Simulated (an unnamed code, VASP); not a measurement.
**LiH: VASP beside the unnamed code**

Aim: how closely do two programs agree when they are given the same cell, functional and k mesh? The cell is generated by rule, not measured, and may not be a known phase. The structure shown is the end of the unnamed-code relaxation below.

Program: the unnamed code. Level of theory: plane waves, with VASP 6.6.1 beside it; PBE. Results are calculated unless marked as measured.

## (1) The structure

It takes space group Fm-3m (No. 225, cubic). Conventional cell: a = 4.008 Å, b = 4.008 Å, c = 4.008 Å, α = 90.00°, β = 90.00°, γ = 90.00°. Nearest to Li lie 6 H at 2.00 Å. Nearest to H lie 6 Li at 2.00 Å. Farther neighbours are not listed. That group holds within 0.01 Å; judged at 0.001 Å it is R-3m (No. 166).

As a file:

```cif
data_structure
_symmetry_space_group_name_H-M 'Fm-3m'
_symmetry_Int_Tables_number 225
_cell_length_a 4.0083
_cell_length_b 4.0083
_cell_length_c 4.0083
_cell_angle_alpha 90.000
_cell_angle_beta 90.000
_cell_angle_gamma 90.000
_cell_volume 64.40
loop_
_atom_site_label
_atom_site_type_symbol
_atom_site_symmetry_multiplicity
_atom_site_Wyckoff_symbol
_atom_site_fract_x
_atom_site_fract_y
_atom_site_fract_z
_atom_site_occupancy
Li1 Li 4 a 0.00000 0.00000 0.00000 1
H1 H 4 b 0.00000 0.00000 0.50000 1
```

## (2) the unnamed code: relaxation, PBE

The unnamed code runs on its default PAW (the set named soft_2) files.

This run makes the geometry at which the two programs are then compared.

The input, input.yaml:

```yaml
crystal:
  lattice:
    - [2.835, 0.0, 0.0]
    - [-1.4175, 2.4551820197, 0.0]
    - [0.0, 0.0, 6.9463779606]
  atoms:
    - { symbol: Li, position: [0.0, 0.0, 0.0] }
    - { symbol: H, position: [0.3333333333, 0.6666666667, 0.1666666667] }
    - { symbol: Li, position: [0.6666666667, 0.3333333333, 0.3333333333] }
    - { symbol: H, position: [0.0, 0.0, 0.5] }
    - { symbol: Li, position: [0.3333333333, 0.6666666667, 0.6666666667] }
    - { symbol: H, position: [0.6666666667, 0.3333333333, 0.8333333333] }
kpoints:
  mp_grid: { grid: [12, 12, 4] }
scf:
  occupations: { method: fixed }
  max_iter: 120
hamiltonian:
  xc: pbe
output: {}
relax:
  f_tol: 0.01
  max_steps: 40
  cell: { fix: [a, b, angles] }
```

Command:

```sh
$ dft run input.yaml --threads 4 --pin off --max-ram 10240MiB --backend cpu --events-out ev --progress --plain --runs-dir out
```

Numbers of over 12 decimals in the logs are rounded to 6 here.

Log:

```text
Engine: dft, x86_64-unknown-linux-gnu
Pseudopotentials: kind: paw
Pseudopotential: Li, paw, valence charge 3, recommended cutoff 420 eV (normal), Li.paw
Pseudopotential: H, paw, valence charge 1, recommended cutoff 420 eV (normal), H.paw
Functional definition: PBE
  parameter kappa = 0.804
  parameter beta = 0.066725
  exchange = pbe_x(kappa = kappa, mu = beta*pi^2/3)
  correlation = pbe_c(beta = beta)
Crystal: 6 atoms, lattice volume = 48.350 Å³
Basis set: ecut = 420 eV, 947 PW (Γ), exchange–correlation on 40×40×96 points (8 copies of the dense FFT grid, shifted against one another)
Bands: 12, of which v1, the nominal top of the filled ones, is band 6 counted from 1 (5 counted from 0)
Symmetry: 36 space group operations
Space group: R-3m (ITA 166), of the structure as read, at distance tolerance 3.6e-5 Å
k-points: 69 of 576
Non-local potential: Li, projectors of the file, l = 0: 3, l = 1: 2, l = 2: 1
Non-local potential: H, projectors of the file, l = 0: 2, l = 1: 1
PAW form: soft (Blöchl's): semilocal exchange-correlation on the pseudo side does not see the compensation charge
PAW one-centre angular grid: Li, 110 points (default); XC on 64 Gauss nodes
PAW one-centre angular grid: H, 110 points (default); XC on 64 Gauss nodes
Initial density: superposition of atomic densities (neutral atoms: chi_scale 0, normalization atom), corrected by the library's trained network
Initial wavefunctions: pseudopotential atomic-orbital guess
Functional: x = pbe(κ = 0.804, μ = 0.219515), c = pbe(β = 0.066725)
SCF iter   1: F=—  HF=-664.175185 eV  |F-HF|=—  |Δ(HF+E_count)|=         —  Δρ=9.55e-4  dr2=2.09e-4  ethr=1.77e-3  ⟨swp⟩=3.2  Hψ=3715  notcnv=0  defer=258
preconditioner: auto → none  [insulator: Δε(μ)=2.973 eV  Ē_g=10.636 eV  n_scr=4 (ndim 8)  ℏωp=13.1 eV  f_vac=0.000  ε∞_Penn≈2.5]
SCF iter   2: F=—  HF=-664.175208 eV  |F-HF|=—  |Δ(HF+E_count)|=   2.24e-5  Δρ=4.06e-4  dr2=3.31e-5  ethr=1.74e-6  ⟨swp⟩=2.0  Hψ=1525  notcnv=0  defer=269
SCF iter   3: F=—  HF=-664.175267 eV  |F-HF|=—  |Δ(HF+E_count)|=   5.91e-5  Δρ=6.24e-5  dr2=1.13e-6  ethr=2.75e-7  ⟨swp⟩=2.0  Hψ=1069  notcnv=0  defer=194
automatic band count: iteration 3 solves 11 bands in place of 12: the levels show a gap, and the empty bands left out lie too high to hold charge; the band table lists the bands solved (type scf.n_extra_bands for more)
iter 4 did not close the SCF: its close was put off for the readings that it lacked (scf_convergence_deferred on its scf_iter line)
SCF iter   4: F=-664.175270 eV  HF=-664.175270 eV  |F-HF|=4.75e-9  |Δ(HF+E_count)|=   3.02e-6  Δρ=3.20e-6  dr2=2.66e-9  ethr=9.39e-9  ⟨swp⟩=2.0  Hψ=925  notcnv=0  defer=200
iter 5 did not close the SCF: its close was put off for the readings that it lacked (scf_convergence_deferred on its scf_iter line)
SCF iter   5: F=-664.175270 eV  HF=-664.175270 eV  |F-HF|=5.40e-11  |Δ(HF+E_count)|=   6.04e-9  Δρ=3.67e-7  dr2=2.26e-11  ethr=2.22e-11  ⟨swp⟩=2.2  Hψ=967  notcnv=0  defer=200
SCF iter   6: F=-664.175270 eV  HF=-664.175270 eV  |F-HF|=2.27e-13  |Δ(HF+E_count)|=  6.07e-11  Δρ=3.30e-8  dr2=1.49e-13  ethr=1.00e-12  ⟨swp⟩=1.0  Hψ=1960  notcnv=0
SCF 1 converged in 6 iterations: F = -664.175270 eV  dr2 = 1.49e-13
  greatest PAW one-centre occupation: 1.000 electrons in one spin orbital (limit 2), on the Li atom at site 4 (counted from 0), in its partial waves of l = 0
relax step   1: F+E_penalty+E_count = -664.17526979 eV  Δ(F+E_penalty+E_count) = +0.000e0 eV  max|allowed force component| = 9.233e-29 eV/Å  Δτ_max = 0.0000 Å  P = -0.073 GPa  Ω = 48.350 Å³  fix = [a, b, alpha, beta, gamma]  reactions: a -0.063, b -0.063 GPa  (6 SCF iters, dr2 threshold 1.00e-7 eV, accepted)
[...]
relax step   2: F+E_penalty+E_count = -664.17532008 eV  Δ(F+E_penalty+E_count) = -5.028e-5 eV  max|allowed force component| = 7.023e-27 eV/Å  Δτ_max = 0.0000 Å  P = -0.034 GPa  Ω = 48.298 Å³  energy of the carried Pulay correction = +3.814e-5 eV  fix = [a, b, alpha, beta, gamma]  reactions: a -0.059, b -0.059 GPa  (3 SCF iters, dr2 threshold 2.12e-8 eV, accepted)
[...]
relax step   3: F+E_penalty+E_count = -664.17527811 eV  Δ(F+E_penalty+E_count) = +4.196e-5 eV  max|allowed force component| = 6.231e-29 eV/Å  Δτ_max = 0.0000 Å  P = -0.034 GPa  Ω = 48.298 Å³  fix = [a, b, alpha, beta, gamma]  reactions: a -0.059, b -0.059 GPa  stress off target by 1.60e-2 GPa on what of the cell is left free  SCF on the basis re-selected at this cell (its energy is not comparable with the rows above)  (3 SCF iters)
basis re-selected at this cell: Δ(F+E_penalty+E_count) = +4.196e-5 eV, ΔP = -0.000 GPa vs the last step (what re-selecting the basis moved, of the pressure what is left beyond the Pulay correction that the steps carried, after the strain that the cell walked since its last selection, with what the two solves' SCF thresholds leave and, on support functions, any second-order correction that the steps lacked; it is no m [...]
SCF converged after 3 iterations
Free energy (F): -664.175278 eV
Harris-Foulkes:  -664.175278 eV  (|F-HF|=4.20e-11)
Internal energy: -664.175278 eV  (E = F + TS)
E sigma→0 (E₀):  -664.175278 eV
Fermi energy:    0.737009 eV
--- Per-component energies (eV) ---
  E_band       = -270.538104
  E_kinetic    = 107.975910
  E_local      = -373.782749  (includes V_loc(G=0)·N_el)
  E_nonlocal   = -95.191019
  E_hartree    = 104.458916
  E_xc         = -60.681095
  E_vxc        = -78.340159  (∫ρ·V_xc dr)
  E_paw        = -64.651968  (= ΣΔE_a)
  E_vpaw       = -40.114398  (= ΣTr[D̂ρ^β])
  E_aug_tail   = -0.003514  (compensation charges beyond the density's cutoff)
  E_ewald      = -282.299759
  E_smearing   = -0.000000  (= −TS)
  E_closure    = -0.000000  (closes the sum)
  Σ components = -664.175278   (vs F -664.175278, Δ=0.00e0)
--- Forces (eV/Å), atoms counted from 1 ---
  atom   1  Li     0.00000000     0.00000000     0.00000000
  atom   2  H      0.00000000    -0.00000000     0.00000000
  atom   3  Li    -0.00000000    -0.00000000     0.00000000
  atom   4  H     -0.00000000     0.00000000     0.00000000
  atom   5  Li     0.00000000     0.00000000     0.00000000
  atom   6  H      0.00000000     0.00000000     0.00000000
  max |Σ_I F_I| component: 7.39e-29 eV/Å
--- Stress (GPa, compression-positive) ---
       -0.058888       0.000000      -0.000000
        0.000000      -0.058888      -0.000000
       -0.000000      -0.000000       0.015962
  P = ⅓ Tr σ = -0.0339 GPa (-0.339 kbar)
--- Relaxed structure (2 steps of the walk, 2 accepted, 1 SCFs on fresh bases) ---
  F+E_penalty+E_count = -664.17527811 eV   max|allowed force component| = 6.231e-29 eV/Å   (the final SCF, on the basis selected at the relaxed cell)
  cell:  # Å, volume = 48.2981 Å³
    - [2.835000, 0, 0]
    - [-1.417500, 2.455182, 0]
    - [0, 0, 6.938941]
  atoms:
    - { symbol: Li, position: [0, 0, 0] }
    - { symbol: H, position: [0.333333, 0.666667, 0.166667] }
    - { symbol: Li, position: [0.666667, 0.333333, 0.333333] }
    - { symbol: H, position: [0, 0, 0.500000] }
    - { symbol: Li, position: [0.333333, 0.666667, 0.666667] }
    - { symbol: H, position: [0.666667, 0.333333, 0.833333] }
```

Elapsed: 1.5 s, on 4 threads of AMD EPYC 9R45 (Zen 5), shared host; peak memory 0.41 GiB.

In the SCF lines HF is the Harris–Foulkes energy and dr2 the Hartree energy of the density residual, in eV; the loop may stop once dr2 is under the threshold and the program's other checks hold. Hψ counts applications of the Hamiltonian.

## (3) VASP: single point, PBE

The same cell, functional and mesh now go to VASP, with its own data sets.

Lines of VASP's logs that name or quote its potential files are left out.

The input, INCAR:

```
PREC     = Accurate       # precision mode
ENCUT    = 520            # plane-wave cutoff, eV
EDIFF    = 1E-7           # SCF threshold, eV
ISMEAR   = 0              # smearing method
SIGMA    = 0.01           # smearing width, eV
LREAL    = False          # projectors in reciprocal space
LASPH    = True           # aspherical terms in the spheres
NELM     = 80             # most SCF steps
ALGO     = Normal         # electronic algorithm
ISIF     = 2              # what is computed and relaxed
LWAVE    = False          # write WAVECAR
LCHARG   = False          # write CHGCAR
GGA      = PE             # functional
NBANDS   = 15             # bands
```

The input, POSCAR:

```
LiH
1.0
    2.8350000000      0.0000000000      0.0000000000
   -1.4175000000      2.4551820197      0.0000000000
    0.0000000000      0.0000000000      6.9389410572
Li H
3 3
Direct
    0.0000000000      0.0000000000      0.0000000000
    0.6666666667      0.3333333333      0.3333333333
    0.3333333333      0.6666666667      0.6666666667
    0.3333333333      0.6666666667      0.1666666667
    0.0000000000      0.0000000000      0.5000000000
    0.6666666667      0.3333333333      0.8333333333
```

The input, KPOINTS:

```
Automatic mesh
0
Gamma
  12 12 4
```

PAW data sets: Li_sv and H (PBE family, release 64).

Command:

```sh
$ mpirun -np 1 vasp_std > vasp.out
```

Log:

```text
[banner, memory and clock lines left out]
POSCAR found type information on POSCAR LiH
 POSCAR found :  2 types and       6 ions
 LDA part: xc-table for (Slater+PW92), standard interpolation
 POSCAR, INCAR and KPOINTS ok, starting setup
 FFT: planning ... GRIDC
 FFT: planning ... GRID_SOFT
 FFT: planning ... GRID
 WAVECAR not read
 entering main loop
N       E                     dE             d eps       ncg     rms          rms(c)
DAV:   1     0.322809308228E+02    0.32281E+02   -0.47442E+03  2070   0.798E+02
DAV:   2    -0.127293850183E+02   -0.45010E+02   -0.43487E+02  2755   0.178E+02
DAV:   3    -0.190467574052E+02   -0.63174E+01   -0.62732E+01  3931   0.407E+01
DAV:   4    -0.191085291632E+02   -0.61772E-01   -0.61767E-01  2435   0.645E+00
DAV:   5    -0.191089960041E+02   -0.46684E-03   -0.46684E-03  3175   0.525E-01    0.498E+00
DAV:   6    -0.185576905121E+02    0.55131E+00   -0.26001E-01  2495   0.215E+00    0.252E+00
DAV:   7    -0.183727616393E+02    0.18493E+00   -0.41210E-01  2725   0.284E+00    0.380E-01
DAV:   8    -0.183816579270E+02   -0.88963E-02   -0.43206E-02  2836   0.117E+00    0.147E-01
DAV:   9    -0.183812197729E+02    0.43815E-03   -0.96557E-04  3000   0.149E-01    0.661E-02
DAV:  10    -0.183812984896E+02   -0.78717E-04   -0.16041E-04  2374   0.841E-02    0.326E-02
DAV:  11    -0.183812754018E+02    0.23088E-04   -0.11741E-05  2657   0.308E-02    0.720E-03
DAV:  12    -0.183812673910E+02    0.80108E-05   -0.23278E-06  3577   0.109E-02    0.230E-03
DAV:  13    -0.183812685061E+02   -0.11151E-05   -0.19356E-07  2416   0.352E-03    0.172E-04
DAV:  14    -0.183812681282E+02    0.37793E-06   -0.17070E-08  1434   0.112E-03    0.982E-05
DAV:  15    -0.183812681869E+02   -0.58673E-07   -0.53010E-09  1364   0.530E-04
   1 F= -.18381268E+02 E0= -.18381268E+02  d E =-.290566-160
```

OUTCAR, selected parts (step 3):

```text
 ion  position               nearest neighbor table
   1  0.000  0.000  0.000-
   2  0.667  0.333  0.333-
   3  0.333  0.667  0.667-
   4  0.333  0.667  0.167-
   5  0.000  0.000  0.500-
   6  0.667  0.333  0.833-

   3 primitive cells build up your supercell.

   3 primitive cells build up your supercell.

----------------------------------------------------------------------------------------

  volume of cell :      16.0994

  direct lattice vectors                    reciprocal lattice vectors
    -1.417500000 -0.818394007 -2.312980353    -0.352733686 -0.203650889 -0.144114209
    -0.000000000  1.636788013 -2.312980352    -0.000000000  0.407301777 -0.144114209
     1.417500000 -0.818394006 -2.312980352     0.352733686 -0.203650889 -0.144114209

 Following reciprocal coordinates:
            Coordinates               Weight
  0.000000  0.000000  0.000000      1.000000
  0.083333 -0.000000  0.000000      6.000000
  0.166667  0.000000  0.000000      6.000000
  0.250000  0.000000  0.000000      6.000000
  0.333333 -0.000000  0.000000      6.000000
  0.416667  0.000000  0.000000      6.000000
  0.500000  0.000000  0.000000      3.000000
  0.083333  0.083333  0.000000      6.000000
  0.166667  0.083333  0.000000     12.000000
  0.250000  0.083333  0.000000     12.000000
  0.333333  0.083333  0.000000     12.000000
  0.416667  0.083333  0.000000     12.000000
  0.166667  0.166667  0.000000      6.000000
  0.250000  0.166667  0.000000     12.000000
  0.333333  0.166667  0.000000     12.000000
[...]
5      -1.8085      2.00000
      6      -0.1119      2.00000
      7       3.4254      0.00000
      8       5.1769      0.00000
      9       5.9483      0.00000
     10       9.5973      0.00000
     11       9.8780      0.00000
     12      10.4947      0.00000
     13      11.0823      0.00000
     14      13.6793      0.00000
     15      14.0594      0.00000

 k-point    13 :       0.1667    0.1667    0.0000
  band No.  band energies     occupation
      1     -44.1713      2.00000
      2     -44.1485      2.00000
      3     -44.1485      2.00000
      4      -4.0567      2.00000
      5      -2.1611      2.00000
      6      -2.1611      2.00000
      7       7.2703      0.00000
      8       7.2703      0.00000
      9       8.1276      0.00000
     10       8.1276      0.00000
     11      10.8749      0.00000
     12      11.1166      0.00000
     13      12.9840      0.00000
     14      12.9840      0.00000
     15      16.3858      0.00000

 k-point    14 :       0.2500    0.1667    0.0000
  band No.  band energies     occupation
      1     -44.1608      2.00000
      2     -44.1446      2.00000
      3     -44.1432      2.00000
      4      -3.3485      2.00000
      5      -1.6446      2.00000
      6      -1.3846      2.00000
      7       5.6826      0.00000
      8       6.0058      0.00000
      9       8.0039      0.00000
     10       8.2911      0.00000
     11       8.7077      0.00000
     12      10.0959      0.00000
     13      12.0433      0.00000
     14      12.8475      0.00000
     15      15.8228      0.00000

 k-point    15 :       0.3333    0.1667    0.0000
  band No.  band energies     occupation
      1     -44.1517      2.00000
      2     -44.1433      2.00000
      3     -44.1393      2.00000
      4      -2.5308      2.00000
      5      -1.4278      2.00000
      6      -0.5424      2.00000
      7       4.2462      0.00000
      8       5.2180      0.00000
      9       6.8094      0.00000
     10       8.3441      0.00000
     11       8.4967      0.00000
     12       9.3853      0.00000
     13      11.5607      0.00000
     14      13.0484      0.00000
     15      14.7267      0.00000

 [... further k-points ...]

------------------------ aborting loop because EDIFF is reached ----------------------------------------

  FORCE on cell =-STRESS in cart. coord.  units (eV):
  Direction    XX          YY          ZZ          XY          YZ          ZX
  --------------------------------------------------------------------------------------
  augment    53.90704    53.90691    53.90540    -0.00011     0.00000    -0.00000
  -------------------------------------------------------------------------------------
  Total       -0.0927026     -0.0927026     -0.0706014      0.0000000      0.0000000      0.0000000
  in kB       -3.0751944     -3.0751944     -2.3420394      0.0000000      0.0000000      0.0000000
  external PRESSURE =      -2.8308094 kB  Pullay stress =       0.0000000 kB

 VOLUME and BASIS-vectors are now :
 -----------------------------------------------------------------------------
  energy-cutoff  :      520.00
  volume of cell :       48.30
      direct lattice vectors                 reciprocal lattice vectors
     2.835000000  0.000000000  0.000000000     0.352733686  0.203650889  0.000000000
    -1.417500000  2.455182020  0.000000000     0.000000000  0.407301777  0.000000000
     0.000000000  0.000000000  6.938941057     0.000000000  0.000000000  0.144114209

 POSITION                                       TOTAL-FORCE (eV/Angst)
 -----------------------------------------------------------------------------------
      0.00000      0.00000      0.00000        -0.000000      0.000000      0.000000
      1.41750      0.81839      2.31298         0.000000     -0.000000     -0.000000
     -0.00000      1.63679      4.62596        -0.000000      0.000000      0.000000
     -0.00000      1.63679      1.15649         0.000000      0.000000      0.000000
      0.00000      0.00000      3.46947         0.000000      0.000000      0.000000
      1.41750      0.81839      5.78245         0.000000      0.000000      0.000000
 -----------------------------------------------------------------------------------
    total drift:                                0.000000      0.000000      0.000000

  FREE ENERGIE OF THE ION-ELECTRON SYSTEM (eV)
  ---------------------------------------------------
  free  energy   TOTEN  =       -18.3812681869 eV

  energy  without entropy=      -18.3812681869  energy(sigma->0) =      -18.38126819

[... 9 further parts left out ...]
```

The run ends at a pressure of -0.28 GPa.

## (4) Differences

Known differences besides the potentials themselves: fixed occupations in the unnamed code, narrow Gaussian smearing in VASP; the cutoff is 420 eV in the unnamed code and 520 eV in VASP; the unnamed code's pressure holds a Pulay correction, VASP's none. Total energies have different zeros and are not compared.

Both answers:

```csv
quantity,unnamed code,VASP,difference
pressure (GPa),-0.03,-0.28,+0.25
gap on the k mesh (eV),2.985,2.979,+0.006
```

A gap on the mesh is an upper bound, since the band edges may lie between its points.

## (5) Outcome

```yaml
difference_in_gap_on_the_k_mesh_single_point_pbe: 0.0059 eV
```

The difference in gap on the k mesh is 0.0059 eV (single point, PBE), within the 0.08 eV picked in this series as the mark of a large difference. 1 further pair of this series is not shown here. Such differences can come from data sets, numerical settings and the points named under the comparisons, not from the functional's error against experiment.

[Lines on the potential files, build, host, timing and source positions are cut from VASP's logs without a mark.]

[Logs are printed without paths, hosts, clocks, repeated set-up lines and the standing remarks that a program may print on its own settings, such as how far it seeks lower states.]

[Hosts, paths, dates, database ids (printed as entryN), source tags and the programs' standing remarks are cut or masked in the printed files.]

[VASP runs that did not converge can be left out without a line of their own.]
